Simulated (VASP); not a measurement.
# ErPt3 (Pm-3m) in VASP: a series of runs

Runs on ErPt3. Level: PBEsol. Tasks: single point.

Everything below comes from runs of VASP 6.6.1. Logs are shortened: lines on timing, memory, paths and dates and some standing lists are left out, and cuts for length are marked.

### 1 The cell of the first run

It takes space group Pm-3m (No. 221, cubic). The conventional cell has a = 4.047 Å, b = 4.047 Å, c = 4.047 Å, α = 90.00°, β = 90.00°, γ = 90.00°. Er (site symmetry m-3m) has 12 Pt at 2.86 Å within 3.8 Å. Pt (site symmetry 4/mmm) has 4 Er at 2.86 Å and 8 Pt at 2.86 Å within 3.8 Å.

### 2 Single point, PBEsol, collinear spin, ferromagnetic start (16.58 Å³/atom)

Input file INCAR:

```
SYSTEM = ErPt3
PREC = Accurate
ENCUT = 600
EDIFF = 1E-6
ISMEAR = 0
SIGMA = 0.05
LREAL = .FALSE.
LASPH = .TRUE.
NELM = 200
ALGO = Normal
ISIF = 2
LWAVE = .FALSE.
LCHARG = .FALSE.
ISPIN = 2
MAGMOM = 3.08 0 0 0
LORBIT = 11
LMAXMIX = 6
GGA = PS
NBANDS = 38
GGA_COMPAT = .FALSE.
```

Input file KPOINTS:

```
Automatic mesh
0
G
  8 8 8
  0 0 0
```

Input file POSCAR:

```
ErPt3
1.0
    4.0474699429      0.0000000000      0.0000000000
    0.0000000000      4.0474699429      0.0000000000
    0.0000000000      0.0000000000      4.0474699429
Er Pt
1 3
Direct
    0.0000000000      0.0000000000      0.0000000000
    0.0000000000      0.5000000000      0.5000000000
    0.5000000000      0.5000000000      0.0000000000
    0.5000000000      0.0000000000      0.5000000000
```

Potentials or basis: VASP PAW PBE potentials, release 64 (Er, Pt).

Run with:

```console
$ cat potpaw_PBE.64/Er/POTCAR potpaw_PBE.64/Pt/POTCAR > POTCAR
$ mpirun -np 1 vasp_std > vasp.out
```

OUTCAR:

```text
SYSTEM = ErPt3
   PREC = Accurate
   ENCUT = 600
   EDIFF = 1E-6
   ISMEAR = 0
   LREAL = .FALSE.
   LASPH = .TRUE.
   NELM = 200
   ISIF = 2
   ISPIN = 2
   LORBIT = 11
   GGA = PS

 ion  position               nearest neighbor table
   1  0.000  0.000  0.000-   2 2.86   3 2.86   4 2.86   2 2.86   4 2.86   2 2.86   3 2.86   2 2.86
                             3 2.86   4 2.86   4 2.86   3 2.86
   2  0.000  0.500  0.500-   1 2.86   3 2.86   4 2.86   1 2.86   3 2.86   1 2.86   4 2.86   1 2.86
                             3 2.86   4 2.86   3 2.86   4 2.86
   3  0.500  0.500  0.000-   1 2.86   2 2.86   4 2.86   2 2.86   4 2.86   1 2.86   4 2.86   4 2.86
                             1 2.86   2 2.86   2 2.86   1 2.86
   4  0.500  0.000  0.500-   1 2.86   2 2.86   3 2.86   1 2.86   3 2.86   2 2.86   3 2.86   3 2.86
                             1 2.86   2 2.86   1 2.86   2 2.86

  LATTYP: Found a simple cubic cell.
 ALAT       =     4.0474699429

  Lattice vectors:

 A1 = (   4.0474699429,   0.0000000000,   0.0000000000)
 A2 = (   0.0000000000,   4.0474699429,   0.0000000000)
 A3 = (   0.0000000000,   0.0000000000,   4.0474699429)

Analysis of symmetry for initial positions (statically):
=====================================================================
 Subroutine PRICEL returns:
 Original cell was already a primitive cell.

 Routine SETGRP: Setting up the symmetry group for a
 simple cubic supercell.

 Subroutine GETGRP returns: Found 48 space group operations
 (whereof 48 operations were pure point group operations)
 out of a pool of 48 trial point group operations.

The static configuration has the point symmetry O_h .

Analysis of symmetry for dynamics (positions and initial velocities):
=====================================================================
 Subroutine PRICEL returns:
 Original cell was already a primitive cell.

 Routine SETGRP: Setting up the symmetry group for a
 simple cubic supercell.

 Subroutine GETGRP returns: Found 48 space group operations
 (whereof 48 operations were pure point group operations)
 out of a pool of 48 trial point group operations.

The dynamic configuration has the point symmetry O_h .

Analysis of structural, dynamic, and magnetic symmetry:
=====================================================================
 Subroutine PRICEL returns:
 Original cell was already a primitive cell.

 Routine SETGRP: Setting up the symmetry group for a
 simple cubic supercell.

 Subroutine GETGRP returns: Found 48 space group operations
 (whereof 48 operations were pure point group operations)
 out of a pool of 48 trial point group operations.
[... 136 lines left out ...]
 spin polarized calculation
 Gauss-broadening in eV      SIGMA  =   0.05
  energy-cutoff  :      600.00
  volume of cell :       66.31
 maximum number of plane-waves:      2272
   NGX = 17   NGY = 17   NGZ = 17

 number of electron      51.9999991 magnetization       3.0008629

 Free energy of the ion-electron system (eV)
  ---------------------------------------------------
  ext. energy  EPLUGINS =         0.00000000
  ---------------------------------------------------
  free energy    TOTEN  =       -29.76915840 eV

  energy without entropy =      -29.76324426  energy(sigma->0) =      -29.76620133

 E-fermi :   8.3818     XC(G=0): -13.2201

 val. band max:        8.3781369366   @ k =   0.5000   0.1250   0.0000
 cond. band min:       8.3828478472   @ k =   0.2500   0.1250   0.0000
 fundamental gap:      0.0047109106
 Fermi energy:         8.3818432783

 spin component 1

 k-point     1 :       0.0000    0.0000    0.0000
  band No.  band energies     occupation
      1     -40.6239      1.00000
      2     -14.6071      1.00000
      3     -14.6071      1.00000
      4     -14.6071      1.00000
      5      -0.3493      1.00000
      6       2.5026      1.00000
[... 973 lines left out ...]
     37      19.0997      0.00000
     38      20.1461      0.00000

 [... further k-points ...]

 spin component 2

 k-point     1 :       0.0000    0.0000    0.0000
  band No.  band energies     occupation
      1     -39.4083      1.00000
      2     -13.7674      1.00000
      3     -13.7674      1.00000
      4     -13.7674      1.00000
      5      -0.2994      1.00000
      6       2.5438      1.00000
[... 973 lines left out ...]
     37      19.2691      0.00000
     38      20.2953      0.00000

 [... further k-points ...]

------------------------ aborting loop because EDIFF is reached ----------------------------------------

  FORCE on cell =-STRESS in cart. coord.  units (eV):
  Direction    XX          YY          ZZ          XY          YZ          ZX
  --------------------------------------------------------------------------------------
  -------------------------------------------------------------------------------------
  Total        0.0868029      0.0868029      0.0868029     -0.0000000      0.0000000     -0.0000000
  in kB        2.0974605      2.0974605      2.0974605     -0.0000000      0.0000000     -0.0000000
  external PRESSURE =       2.0974605 kB  Pullay stress =       0.0000000 kB

 VOLUME and BASIS-vectors are now :
 -----------------------------------------------------------------------------
  energy-cutoff  :      600.00
  volume of cell :       66.31
      direct lattice vectors                 reciprocal lattice vectors
     4.047469943  0.000000000  0.000000000     0.247067925  0.000000000  0.000000000
     0.000000000  4.047469943  0.000000000     0.000000000  0.247067925  0.000000000
     0.000000000  0.000000000  4.047469943     0.000000000  0.000000000  0.247067925

 POSITION                                       TOTAL-FORCE (eV/Angst)
 -----------------------------------------------------------------------------------
      0.00000      0.00000      0.00000         0.000000      0.000000      0.000000
      0.00000      2.02373      2.02373         0.000000      0.000000      0.000000
      2.02373      2.02373      0.00000         0.000000      0.000000      0.000000
      2.02373      0.00000      2.02373         0.000000      0.000000      0.000000
 -----------------------------------------------------------------------------------
    total drift:                                0.000000     -0.000000     -0.000000

  FREE ENERGIE OF THE ION-ELECTRON SYSTEM (eV)
  ---------------------------------------------------
  free  energy   TOTEN  =       -29.7691584020 eV

  energy  without entropy=      -29.7632442641  energy(sigma->0) =      -29.76620133

 total charge

# of ion       s       p       d       f       tot
--------------------------------------------------
    1        2.117   5.822   0.608  11.147  19.695
    2        0.680   0.520   8.100   0.000   9.300
    3        0.680   0.520   8.100   0.000   9.300
    4        0.680   0.520   8.100   0.000   9.300
--------------------------------------------------
tot          4.158   7.382  24.909  11.147  47.596

 magnetization (x)

# of ion       s       p       d       f       tot
--------------------------------------------------
    1        0.003  -0.017   0.029   2.740   2.755
    2        0.000   0.002   0.069   0.000   0.071
    3        0.000   0.002   0.069   0.000   0.071
    4        0.000   0.002   0.069   0.000   0.071
--------------------------------------------------
tot          0.004  -0.010   0.236   2.740   2.970
```

Wall time 6.4 min (1 thread of Intel Xeon 8259CL, shared host); peak memory 0.34 GiB.

Results:

| Property | Result |
| --- | --- |
| Free energy | -29.7692 eV |
| Pressure | 0.2 GPa |
| Net moment | 3.00 μB per cell |
| Site moments | Er +2.75; Pt +0.07 μB |
| Valence electrons inside the program's atomic spheres | Er 19.70; Pt 9.30 |

Caveat: the magnetic or orbital state may not be the lowest; the PAW data sets were made with another functional, which shifts forces and pressure a little; spin-orbit coupling is left out, which moves the levels of the heavy elements; semilocal functionals describe open f shells poorly, which spoils levels, moments and volumes. The state reached can hang on the start; a lower one may exist.

### 3 Single point, PBEsol, collinear spin, ferromagnetic start (16.91 Å³/atom)

This run uses another cell than the first one, of 16.91 Å³/atom.

Input file INCAR:

```
PREC = Accurate
ENCUT = 600
EDIFF = 1E-6
ISMEAR = 0
SIGMA = 0.05
LREAL = F
LASPH = T
NELM = 200
ALGO = Normal
ISIF = 2
LWAVE = F
LCHARG = F
ISPIN = 2
MAGMOM = 3.08 0 0 0
LORBIT = 11
LMAXMIX = 6
GGA = PS
NBANDS = 38
GGA_COMPAT = F
```

Input file KPOINTS:

```
Automatic mesh
0
Gamma
  8 8 8
```

Input file POSCAR:

```
ErPt3
1.0
    4.0742751608      0.0000000000      0.0000000000
    0.0000000000      4.0742751608      0.0000000000
    0.0000000000      0.0000000000      4.0742751608
Er Pt
1 3
Direct
    0.0000000000      0.0000000000      0.0000000000
    0.0000000000      0.5000000000      0.5000000000
    0.5000000000      0.5000000000      0.0000000000
    0.5000000000      0.0000000000      0.5000000000
```

Potentials or basis: VASP PAW PBE potentials, release 64 (Er, Pt).

Run with:

```console
$ cat potpaw_PBE.64/Er/POTCAR potpaw_PBE.64/Pt/POTCAR > POTCAR
$ mpirun -np 1 vasp_std > vasp.out
```

OUTCAR:

```text
PREC = Accurate
   ENCUT = 600
   EDIFF = 1E-6
   ISMEAR = 0
   LREAL = F
   LASPH = T
   NELM = 200
   ISIF = 2
   ISPIN = 2
   LORBIT = 11
   GGA = PS

 ion  position               nearest neighbor table
   1  0.000  0.000  0.000-   2 2.88   3 2.88   4 2.88   2 2.88   4 2.88   2 2.88   3 2.88   2 2.88
                             3 2.88   4 2.88   4 2.88   3 2.88
   2  0.000  0.500  0.500-   1 2.88   3 2.88   4 2.88   1 2.88   3 2.88   1 2.88   4 2.88   1 2.88
                             3 2.88   4 2.88   3 2.88   4 2.88
   3  0.500  0.500  0.000-   1 2.88   2 2.88   4 2.88   2 2.88   4 2.88   1 2.88   4 2.88   4 2.88
                             1 2.88   2 2.88   2 2.88   1 2.88
   4  0.500  0.000  0.500-   1 2.88   2 2.88   3 2.88   1 2.88   3 2.88   2 2.88   3 2.88   3 2.88
                             1 2.88   2 2.88   1 2.88   2 2.88

  LATTYP: Found a simple cubic cell.
 ALAT       =     4.0742751608

  Lattice vectors:

 A1 = (   4.0742751608,   0.0000000000,   0.0000000000)
 A2 = (   0.0000000000,   4.0742751608,   0.0000000000)
 A3 = (   0.0000000000,   0.0000000000,   4.0742751608)

Analysis of symmetry for initial positions (statically):
=====================================================================
 Subroutine PRICEL returns:
 Original cell was already a primitive cell.

 Routine SETGRP: Setting up the symmetry group for a
 simple cubic supercell.

 Subroutine GETGRP returns: Found 48 space group operations
 (whereof 48 operations were pure point group operations)
 out of a pool of 48 trial point group operations.

The static configuration has the point symmetry O_h .

Analysis of symmetry for dynamics (positions and initial velocities):
=====================================================================
 Subroutine PRICEL returns:
 Original cell was already a primitive cell.

 Routine SETGRP: Setting up the symmetry group for a
 simple cubic supercell.

 Subroutine GETGRP returns: Found 48 space group operations
 (whereof 48 operations were pure point group operations)
 out of a pool of 48 trial point group operations.

The dynamic configuration has the point symmetry O_h .

Analysis of structural, dynamic, and magnetic symmetry:
=====================================================================
 Subroutine PRICEL returns:
 Original cell was already a primitive cell.

 Routine SETGRP: Setting up the symmetry group for a
 simple cubic supercell.

 Subroutine GETGRP returns: Found 48 space group operations
 (whereof 48 operations were pure point group operations)
 out of a pool of 48 trial point group operations.

The overall configuration has the point symmetry O_h .

 Subroutine INISYM returns: Found 48 space group operations
 (whereof 48 operations are pure point group operations),
 and found     1 'primitive' translations

----------------------------------------------------------------------------------------

                                     Primitive cell

  volume of cell :      67.6318

  direct lattice vectors                    reciprocal lattice vectors
     4.074275161  0.000000000  0.000000000     0.245442431  0.000000000  0.000000000
     0.000000000  4.074275161  0.000000000     0.000000000  0.245442431  0.000000000
     0.000000000  0.000000000  4.074275161     0.000000000  0.000000000  0.245442431

[... 89 lines left out ...]
   EDIFFG = 0.1E-04   stopping-criterion for IOM
   NSW    =      0    number of steps for IOM
   IBRION =     -1    ionic relax: 0-MD 1-quasi-New 2-CG
   NFREE  =      0    steps in history (QN), initial steepest desc. (CG)
   ISIF   =      2    stress and relaxation
   ISYM   =      2    0-nonsym 1-usesym 2-fastsym
   POTIM  = 0.5000    time-step for ionic-motion
   TEBEG  =    0.0;   TEEND  =   0.0 temperature during run
   PSTRESS=    0.0 pullay stress
   NELECT =      52.0000    total number of electrons
   NUPDOWN=      -1.0000    fix difference up-down
   EMIN   =  10.00;   EMAX   =-10.00  energy-range for DOS
   EFERMI =   0.00;   METHOD = LEGACY
   ISMEAR =     0;   SIGMA  =   0.05  broadening in eV -4-tet -1-fermi 0-gaus
   EFERMI_NEDOS =   21; number of points for ismear=-14 and -15
   IALGO  =     38    algorithm
   IMIX   =      4    mixing-type and parameters
     AMIX     =   0.40;   BMIX     =  1.00
     AMIX_MAG =   1.60;   BMIX_MAG =  1.00
  volume/ion in A,a.u.               =      16.91       114.10
  Fermi-wavevector in a.u.,A,eV,Ry     =   1.499773  2.834160 30.603852  2.249320
  Thomas-Fermi vector in A             =   2.611360
   LORBIT       =     11    0 simple, 1 ext, 2 COOP (PROOUT), +10 PAW based schemes
   GGA     = PS    functional components
   LHFCALC =     F    Hartree Fock is set to
   AEXX    =    0.0000 exact exchange contribution
   IVDW    =     0    specifies the selected vdW correction
   LEPSILON=     F    determine dielectric tensor
   LRPA    =     F    only Hartree local field effects (RPA)
 spin polarized calculation
 Gauss-broadening in eV      SIGMA  =   0.05
  energy-cutoff  :      600.00
  volume of cell :       67.63
 maximum number of plane-waves:      2301
 NGX is ok and might be reduce to    36
   NGX = 17   NGY = 17   NGZ = 17

 number of electron      51.9999992 magnetization       3.0087229

 Free energy of the ion-electron system (eV)
  ---------------------------------------------------
  ext. energy  EPLUGINS =         0.00000000
  ---------------------------------------------------
  free energy    TOTEN  =       -29.75461005 eV

  energy without entropy =      -29.74834174  energy(sigma->0) =      -29.75147590

 E-fermi :   8.0929     XC(G=0): -13.1029

 val. band max:        8.0888919365   @ k =   0.0000   0.0000   0.0000
 cond. band min:       8.0949090207   @ k =   0.2500   0.1250   0.0000
 fundamental gap:      0.0060170843
 Fermi energy:         8.0928553215

 spin component 1

 k-point     1 :       0.0000    0.0000    0.0000
  band No.  band energies     occupation
      1     -40.9229      1.00000
      2     -14.8944      1.00000
      3     -14.8944      1.00000
      4     -14.8944      1.00000
      5      -0.4701      1.00000
      6       2.3894      1.00000
[... 973 lines left out ...]
     37      18.6519      0.00000
     38      19.6823      0.00000

 [... further k-points ...]

 spin component 2

 k-point     1 :       0.0000    0.0000    0.0000
  band No.  band energies     occupation
      1     -39.7052      1.00000
      2     -14.0524      1.00000
      3     -14.0524      1.00000
      4     -14.0524      1.00000
      5      -0.4193      1.00000
      6       2.4307      1.00000
[... 973 lines left out ...]
     37      18.8224      0.00000
     38      19.8328      0.00000

 [... further k-points ...]

------------------------ aborting loop because EDIFF is reached ----------------------------------------

  FORCE on cell =-STRESS in cart. coord.  units (eV):
  Direction    XX          YY          ZZ          XY          YZ          ZX
  --------------------------------------------------------------------------------------
  -------------------------------------------------------------------------------------
  Total       -2.0680291     -2.0680291     -2.0680291     -0.0000000     -0.0000000     -0.0000000
  in kB      -48.9909833    -48.9909833    -48.9909833     -0.0000000     -0.0000000     -0.0000000
  external PRESSURE =     -48.9909833 kB  Pullay stress =       0.0000000 kB

 VOLUME and BASIS-vectors are now :
 -----------------------------------------------------------------------------
  energy-cutoff  :      600.00
  volume of cell :       67.63
      direct lattice vectors                 reciprocal lattice vectors
     4.074275161  0.000000000  0.000000000     0.245442431  0.000000000  0.000000000
     0.000000000  4.074275161  0.000000000     0.000000000  0.245442431  0.000000000
     0.000000000  0.000000000  4.074275161     0.000000000  0.000000000  0.245442431

 POSITION                                       TOTAL-FORCE (eV/Angst)
 -----------------------------------------------------------------------------------
      0.00000      0.00000      0.00000         0.000000      0.000000      0.000000
      0.00000      2.03714      2.03714         0.000000      0.000000      0.000000
      2.03714      2.03714      0.00000         0.000000      0.000000      0.000000
      2.03714      0.00000      2.03714         0.000000      0.000000      0.000000
 -----------------------------------------------------------------------------------
    total drift:                                0.000000      0.000000      0.000000

  FREE ENERGIE OF THE ION-ELECTRON SYSTEM (eV)
  ---------------------------------------------------
  free  energy   TOTEN  =       -29.7546100536 eV

  energy  without entropy=      -29.7483417407  energy(sigma->0) =      -29.75147590

 total charge

# of ion       s       p       d       f       tot
--------------------------------------------------
    1        2.114   5.817   0.586  11.150  19.667
    2        0.671   0.499   8.090   0.000   9.260
    3        0.671   0.499   8.090   0.000   9.260
    4        0.671   0.499   8.090   0.000   9.260
--------------------------------------------------
tot          4.127   7.313  24.857  11.150  47.448

 magnetization (x)

# of ion       s       p       d       f       tot
--------------------------------------------------
    1        0.003  -0.018   0.029   2.737   2.751
    2        0.000   0.003   0.070   0.000   0.073
    3        0.000   0.003   0.070   0.000   0.073
    4        0.000   0.003   0.070   0.000   0.073
--------------------------------------------------
tot          0.004  -0.009   0.239   2.737   2.971
```

stdout:

```text
POSCAR found type information on POSCAR ErPt
 POSCAR found :  2 types and       4 ions
 scaLAPACK will be used
 -----------------------------------------------------------------------------
|                                                                             |
|                                                                             |
|     You enforced a specific xc type in the INCAR file but a different       |
|     I HOPE YOU KNOW WHAT YOU ARE DOING!                                     |
|                                                                             |
 -----------------------------------------------------------------------------

 LDA part: xc-table for (Slater+PW92), standard interpolation
 POSCAR, INCAR and KPOINTS ok, starting setup
 FFT: planning ... GRIDC
 FFT: planning ... GRID_SOFT
 FFT: planning ... GRID
 WAVECAR not read
 entering main loop
```

It took 7.9 min on 1 thread of Intel Xeon 8259CL, shared host; peak memory 0.37 GiB.

What came out:

```yaml
Free_energy: -29.7546 eV
Pressure: -4.9 GPa
Net_moment: 3.01 μB per cell
Site_moments: Er +2.75; Pt +0.07 μB
Valence_electrons_inside_the_program's_atomic_spheres: Er 19.67; Pt 9.26
```

Caveat: the magnetic or orbital state may not be the lowest; the cell stands under tension; the PAW data sets were made with another functional, which shifts forces and pressure a little; spin-orbit coupling is left out, which moves the levels of the heavy elements; semilocal functionals describe open f shells poorly, which spoils levels, moments and volumes. The state reached can hang on the start; a lower one may exist.
